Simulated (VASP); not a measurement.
Level of theory: PBE GGA, VASP's PBE PAW potentials (set 64) (plane waves; VASP).

VASP input:

File POSCAR:
```
ZnO(100) slab
1
    5.3007135617     0.0000000000     0.0000000000
    0.0000000000     3.2876390015     0.0000000000
    0.0000000000     0.0000000000    29.4096141393
Zn O
10 10
Direct
  0.0345186724   0.0000000000   0.6978994617
  0.4973852554   0.5000000000   0.6818231549
  0.0006393614   0.5000000000   0.6105986157
  0.4945722199   0.0000000000   0.5820332526
  0.9979220754   0.0000000000   0.5152218362
  0.4979220754   0.5000000000   0.4847781638
  0.9945722199   0.5000000000   0.4179667474
  0.5006393614   0.0000000000   0.3894013843
  0.9973852554   0.0000000000   0.3181768451
  0.5345186724   0.5000000000   0.3021005383
  0.3810258094   0.0000000000   0.7097857151
  0.8754374570   0.5000000000   0.6770858475
  0.3765348374   0.5000000000   0.6138625146
  0.8750224122   0.0000000000   0.5801224203
  0.3769418995   0.0000000000   0.5168080060
  0.8769418995   0.5000000000   0.4831919940
  0.3750224122   0.5000000000   0.4198775797
  0.8765348374   0.0000000000   0.3861374854
  0.3754374570   0.0000000000   0.3229141525
  0.8810258094   0.5000000000   0.2902142849
```

INCAR:
```
SYSTEM = ZnO(100) slab
PREC = Normal; ENCUT = 450; LREAL = Auto
LASPH = T
EDIFF = 1E-6; NELM = 100; NELMIN = 4
ALGO = Normal; LMAXMIX = 4
ISMEAR = 0; SIGMA = 0.05
GGA = PE
LWAVE = F; LCHARG = F; LORBIT = 11
LVHAR = T
DIPOL = 0.5 0.5 0.5
LDIPOL = T; IDIPOL = 3
```

### KPOINTS
```
Automatic mesh
0
Gamma
4 6 1
0 0 0
```

POTCAR, in this order: Zn O (PBE.64 set). Program: vasp_std. Read from the step before: WAVECAR.

Estimate the energy per atom (σ→0), band gap (on the k-mesh).

The energy per atom (σ→0) is -4.375 eV/atom and the band gap (on the k-mesh) is 0.83 eV.

**OSZICAR**
```
       N       E                     dE             d eps       ncg     rms          rms(c)
DAV:   1    -0.874997305650E+02   -0.87500E+02   -0.82635E-05  3272   0.230E-01    0.163E-02
DAV:   2    -0.874997285206E+02    0.20444E-05   -0.52779E-05  3112   0.138E-01    0.718E-03
DAV:   3    -0.874997278627E+02    0.65791E-06   -0.92727E-06  2972   0.182E-02    0.504E-03
DAV:   4    -0.874997271779E+02    0.68483E-06   -0.17344E-06  1864   0.135E-02
   1 F= -.87499727E+02 E0= -.87499727E+02  d E =-.667505E-15
```

The cell is a thin slab with vacuum, built from ZnO (wurtzite): (100) face.
